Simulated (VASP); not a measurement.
# TePd (Pm-3m) in VASP: single point with PBE+U

Aim: the single point of TePd with PBE+U.

Program: VASP 6.6.1. These are calculated values, not measurements. Logs are shortened: lines on timing, memory, paths and dates and some standing lists are left out, and cuts for length are marked.

### Step 1. The cell of the first run

The structure is cubic, space group Pm-3m (No. 221). Conventional cell: a = 3.631 Å, b = 3.631 Å, c = 3.631 Å, α = 90.00°, β = 90.00°, γ = 90.00°. Within 4.1 Å of Pd (site symmetry m-3m) lie 8 Te at 3.14 Å and 6 Pd at 3.63 Å. Te (site symmetry m-3m) has 8 Pd at 3.14 Å and 6 Te at 3.63 Å within 4.1 Å.

### Step 2. Single point, PBE+U

Contents of INCAR:

```
SYSTEM = TePd
PREC = Accurate
ENCUT = 500
EDIFF = 1E-6
ISMEAR = 0
SIGMA = 0.05
LREAL = .False.
LASPH = .True.
NELM = 200
ALGO = Normal
ISIF = 2
LWAVE = .False.
LCHARG = .False.
LMAXMIX = 4
LDAU = .True.
LDAUTYPE = 2
LDAUL = 2 -1
LDAUU = 6 0
LDAUJ = 0 0
LDAUPRINT = 1
GGA = PE
NBANDS = 15
GGA_COMPAT = .False.
```

Contents of KPOINTS:

```
regular mesh
0
Gamma
  5 5 5
  0 0 0
```

Contents of POSCAR:

```
TePd
1.0
    3.6310931200      0.0000000000      0.0000000000
    0.0000000000      3.6310931200      0.0000000000
    0.0000000000      0.0000000000      3.6310931200
Pd Te
1 1
Direct
    0.0000000000      0.0000000000      0.0000000000
    0.5000000000      0.5000000000      0.5000000000
```

Potentials or basis: VASP PAW PBE potentials, release 64 (Pd, Te).

Command:

```
$ cat potpaw_PBE.64/Pd/POTCAR potpaw_PBE.64/Te/POTCAR > POTCAR
$ mpirun -np 1 vasp_std > vasp.out
```

OUTCAR:

```text
SYSTEM = TePd
   PREC = Accurate
   ENCUT = 500
   EDIFF = 1E-6
   ISMEAR = 0
   LREAL = .False.
   LASPH = .True.
   NELM = 200
   ISIF = 2
   GGA = PE

 ion  position               nearest neighbor table
   1  0.000  0.000  0.000-   2 3.14   2 3.14   2 3.14   2 3.14   2 3.14   2 3.14   2 3.14   2 3.14

   2  0.500  0.500  0.500-   1 3.14   1 3.14   1 3.14   1 3.14   1 3.14   1 3.14   1 3.14   1 3.14

  LATTYP: Found a simple cubic cell.
 ALAT       =     3.6310931200

  Lattice vectors:

 A1 = (   3.6310931200,   0.0000000000,   0.0000000000)
 A2 = (   0.0000000000,   3.6310931200,   0.0000000000)
 A3 = (   0.0000000000,   0.0000000000,   3.6310931200)

Analysis of symmetry for initial positions (statically):
=====================================================================
 Subroutine PRICEL returns:
 Original cell was already a primitive cell.

 Routine SETGRP: Setting up the symmetry group for a
 simple cubic supercell.

 Subroutine GETGRP returns: Found 48 space group operations
 (whereof 48 operations were pure point group operations)
 out of a pool of 48 trial point group operations.

The static configuration has the point symmetry O_h .

Analysis of symmetry for dynamics (positions and initial velocities):
=====================================================================
 Subroutine PRICEL returns:
 Original cell was already a primitive cell.

 Routine SETGRP: Setting up the symmetry group for a
 simple cubic supercell.

 Subroutine GETGRP returns: Found 48 space group operations
 (whereof 48 operations were pure point group operations)
 out of a pool of 48 trial point group operations.

The dynamic configuration has the point symmetry O_h .

 Subroutine INISYM returns: Found 48 space group operations
 (whereof 48 operations are pure point group operations),
 and found     1 'primitive' translations

----------------------------------------------------------------------------------------

                                     Primitive cell

  volume of cell :      47.8754

  direct lattice vectors                    reciprocal lattice vectors
     3.631093120  0.000000000  0.000000000     0.275399161  0.000000000  0.000000000
     0.000000000  3.631093120  0.000000000     0.000000000  0.275399161  0.000000000
     0.000000000  0.000000000  3.631093120     0.000000000  0.000000000  0.275399161

  length of vectors
     3.631093120  3.631093120  3.631093120     0.275399161  0.275399161  0.275399161

  position of ions in fractional coordinates (direct lattice)
     0.000000000  0.000000000  0.000000000
     0.500000000  0.500000000  0.500000000

  ion indices of the primitive-cell ions
   primitive index   ion index
                 1           1
                 2           2

----------------------------------------------------------------------------------------

 KPOINTS: regular mesh

Automatic generation of k-mesh.
 Grid dimensions read from file:
 generate k-points for:    5    5    5

 Generating k-lattice:

  Cartesian coordinates                     Fractional coordinates (reciprocal lattice)
     0.055079832  0.000000000  0.000000000     0.200000000  0.000000000  0.000000000
     0.000000000  0.055079832  0.000000000     0.000000000  0.200000000  0.000000000
     0.000000000  0.000000000  0.055079832     0.000000000  0.000000000  0.200000000

  Length of vectors
     0.055079832  0.055079832  0.055079832

  Shift w.r.t. Gamma in fractional coordinates (k-lattice)
     0.000000000  0.000000000  0.000000000

 Subroutine IBZKPT returns following result:
 ===========================================

[... 31 lines left out ...]
   NELM   =    200;   NELMIN=  2; NELMDL= -5     # of ELM steps
   EDIFF  = 0.1E-05   stopping-criterion for ELM
   LREAL  =      F    real-space projection
   EDIFFG = 0.1E-04   stopping-criterion for IOM
   NSW    =      0    number of steps for IOM
   IBRION =     -1    ionic relax: 0-MD 1-quasi-New 2-CG
   NFREE  =      0    steps in history (QN), initial steepest desc. (CG)
   ISIF   =      2    stress and relaxation
   ISYM   =      2    0-nonsym 1-usesym 2-fastsym
   POTIM  = 0.5000    time-step for ionic-motion
   TEBEG  =    0.0;   TEEND  =   0.0 temperature during run
   PSTRESS=    0.0 pullay stress
   NELECT =      16.0000    total number of electrons
   NUPDOWN=      -1.0000    fix difference up-down
   EMIN   =  10.00;   EMAX   =-10.00  energy-range for DOS
   EFERMI =   0.00;   METHOD = LEGACY
   ISMEAR =     0;   SIGMA  =   0.05  broadening in eV -4-tet -1-fermi 0-gaus
   EFERMI_NEDOS =   21; number of points for ismear=-14 and -15
   IALGO  =     38    algorithm
   IMIX   =      4    mixing-type and parameters
     AMIX     =   0.40;   BMIX     =  1.00
     AMIX_MAG =   1.60;   BMIX_MAG =  1.00
  volume/ion in A,a.u.               =      23.94       161.54
  Fermi-wavevector in a.u.,A,eV,Ry     =   1.136085  2.146889 17.560887  1.290689
  Thomas-Fermi vector in A             =   2.272790
   LORBIT       =      0    0 simple, 1 ext, 2 COOP (PROOUT), +10 PAW based schemes
 LDA+U is selected, type is set to LDAUTYPE =  2
   angular momentum for each species LDAUL =     2   -1
   U (eV)           for each species LDAUU =   6.0  0.0
   J (eV)           for each species LDAUJ =   0.0  0.0
   GGA     = PE    functional components
   LHFCALC =     F    Hartree Fock is set to
   AEXX    =    0.0000 exact exchange contribution
   IVDW    =     0    specifies the selected vdW correction
   LEPSILON=     F    determine dielectric tensor
   LRPA    =     F    only Hartree local field effects (RPA)
 non-spin polarized calculation
 Gauss-broadening in eV      SIGMA  =   0.05
  energy-cutoff  :      500.00
  volume of cell :       47.88
 maximum number of plane-waves:      1233
 NGX is ok and might be reduce to    28
   NGX = 13   NGY = 13   NGZ = 13

atom =   1  type =  1  l = 2

 onsite density matrix

spin component  1

  0.9137  0.0000 -0.0000  0.0000  0.0000
  0.0000  0.9137  0.0000  0.0000  0.0000
 -0.0000  0.0000  0.9689 -0.0000  0.0000
  0.0000  0.0000 -0.0000  0.9137 -0.0000
  0.0000  0.0000  0.0000 -0.0000  0.9689

spin component  2

  0.9137  0.0000 -0.0000  0.0000  0.0000
  0.0000  0.9137  0.0000  0.0000  0.0000
 -0.0000  0.0000  0.9689 -0.0000  0.0000
  0.0000  0.0000 -0.0000  0.9137 -0.0000
  0.0000  0.0000  0.0000 -0.0000  0.9689

 occupancies and eigenvectors

  o =  0.9137  v =  1.0000  0.0000  0.0000  0.0000  0.0000  0.0000  0.0000  0.0000  0.0000  0.0000      0.0000  0.0000  0.0000  0.0000  0.0000  0.0000  0.0000  0.0000  0.0000  0.0000
  o =  0.9137  v =  0.0000  0.0000  0.0000  0.0000  0.0000  1.0000  0.0000  0.0000  0.0000  0.0000      0.0000  0.0000  0.0000  0.0000  0.0000  0.0000  0.0000  0.0000  0.0000  0.0000
  o =  0.9137  v =  0.0000 -0.0148 -0.0000  0.9999 -0.0000  0.0000  0.0000  0.0000  0.0000  0.0000      0.0000  0.0000  0.0000  0.0000  0.0000  0.0000  0.0000  0.0000  0.0000  0.0000
  o =  0.9137  v =  0.0000  0.0000  0.0000  0.0000  0.0000  0.0000 -0.0148 -0.0000  0.9999 -0.0000      0.0000  0.0000  0.0000  0.0000  0.0000  0.0000  0.0000  0.0000  0.0000  0.0000
  o =  0.9137  v =  0.0000  0.0000  0.0000  0.0000  0.0000  0.0000 -0.9999 -0.0000 -0.0148  0.0000      0.0000  0.0000  0.0000  0.0000  0.0000  0.0000  0.0000  0.0000  0.0000  0.0000
  o =  0.9137  v =  0.0000 -0.9999 -0.0000 -0.0148  0.0000  0.0000  0.0000  0.0000  0.0000  0.0000      0.0000  0.0000  0.0000  0.0000  0.0000  0.0000  0.0000  0.0000  0.0000  0.0000
  o =  0.9689  v =  0.0000  0.0000  0.0000  0.0000  0.0000  0.0000  0.0000 -1.0000 -0.0000  0.0080      0.0000  0.0000  0.0000  0.0000  0.0000  0.0000  0.0000  0.0000  0.0000  0.0000
  o =  0.9689  v =  0.0000  0.0000 -1.0000 -0.0000  0.0080  0.0000  0.0000  0.0000  0.0000  0.0000      0.0000  0.0000  0.0000  0.0000  0.0000  0.0000  0.0000  0.0000  0.0000  0.0000
  o =  0.9689  v =  0.0000  0.0000  0.0000  0.0000  0.0000  0.0000 -0.0000 -0.0080 -0.0000 -1.0000      0.0000  0.0000  0.0000  0.0000  0.0000  0.0000  0.0000  0.0000  0.0000  0.0000
  o =  0.9689  v =  0.0000 -0.0000 -0.0080 -0.0000 -1.0000  0.0000  0.0000  0.0000  0.0000  0.0000      0.0000  0.0000  0.0000  0.0000  0.0000  0.0000  0.0000  0.0000  0.0000  0.0000

 number of electron      16.0000007 magnetization

 Free energy of the ion-electron system (eV)
  ---------------------------------------------------
  ext. energy  EPLUGINS =         0.00000000
  ---------------------------------------------------
  free energy    TOTEN  =        -5.57021149 eV

  energy without entropy =       -5.56700722  energy(sigma->0) =       -5.56860936

 E-fermi :   6.6464     XC(G=0): -10.5718

 val. band max:        6.6290921585   @ k =   0.4000   0.4000   0.4000
 cond. band min:       7.1603169169   @ k =   0.2000   0.0000   0.0000
 fundamental gap:      0.5312247584
 Fermi energy:         6.6463730087

 k-point     1 :       0.0000    0.0000    0.0000
  band No.  band energies     occupation
      1      -5.5722      2.00000
      2       3.0556      2.00000
      3       3.0556      2.00000
      4       4.2114      2.00000
      5       4.2114      2.00000
      6       4.2114      2.00000
      7       6.4730      2.00000
      8       6.4730      2.00000
      9       6.4730      2.00000
     10       9.1061      0.00000
     11      13.2735      0.00000
     12      13.2735      0.00000
     13      20.0018      0.00000
     14      20.0018      0.00000
[... 149 lines left out ...]
      2       2.0166      2.00000
      3       2.0166      2.00000
      4       2.5512      2.00000
      5       4.1748      2.00000
      6       4.1748      2.00000
      7       5.6162      2.00000
      8       6.6291      1.37500
      9       6.6291      1.37500
     10      10.0073      0.00000
     11      10.6809      0.00000
     12      10.6809      0.00000
     13      13.8586      0.00000
     14      21.7309      0.00000
     15      21.7309      0.00000

------------------------ aborting loop because EDIFF is reached ----------------------------------------

  FORCE on cell =-STRESS in cart. coord.  units (eV):
  Direction    XX          YY          ZZ          XY          YZ          ZX
  --------------------------------------------------------------------------------------
  -------------------------------------------------------------------------------------
  Total       -3.5721813     -3.5721813     -3.5721813      0.0000000      0.0000000     -0.0000000
  in kB     -119.5451370   -119.5451370   -119.5451370      0.0000000      0.0000000     -0.0000000
  external PRESSURE =    -119.5451370 kB  Pullay stress =       0.0000000 kB

 VOLUME and BASIS-vectors are now :
 -----------------------------------------------------------------------------
  energy-cutoff  :      500.00
  volume of cell :       47.88
      direct lattice vectors                 reciprocal lattice vectors
     3.631093120  0.000000000  0.000000000     0.275399161  0.000000000  0.000000000
     0.000000000  3.631093120  0.000000000     0.000000000  0.275399161  0.000000000
     0.000000000  0.000000000  3.631093120     0.000000000  0.000000000  0.275399161

 POSITION                                       TOTAL-FORCE (eV/Angst)
 -----------------------------------------------------------------------------------
      0.00000      0.00000      0.00000         0.000000      0.000000      0.000000
      1.81555      1.81555      1.81555         0.000000      0.000000      0.000000
 -----------------------------------------------------------------------------------
    total drift:                               -0.000000      0.000000     -0.000000

  FREE ENERGIE OF THE ION-ELECTRON SYSTEM (eV)
  ---------------------------------------------------
  free  energy   TOTEN  =        -5.5702114900 eV

  energy  without entropy=       -5.5670072241  energy(sigma->0) =       -5.56860936
```

Wall time 12 s (1 thread of AMD EPYC 7R43 (Zen 3), shared host); peak memory 0.12 GiB.

Results:

- Free energy: -5.5702 eV
- Pressure: -12.0 GPa
- Band gap on the k mesh: zero (bands 8 and 9 overlap by 2.08 eV)

Eigenvalues of the final occupation matrices:
```csv
site,spin,trace,eigenvalues
site 1 d,1,4.68,0.91 0.91 0.91 0.97 0.97
site 1 d,2,4.68,0.91 0.91 0.91 0.97 0.97
```

Caveat: the cell stands under tension; spin-orbit coupling is left out, which moves the levels of the heavy elements; U without spin polarisation on a metal has little footing; the U is typed as a test and isn't derived for this compound.

The gap in the log of VASP goes by the Fermi energy; the results here count the filled bands.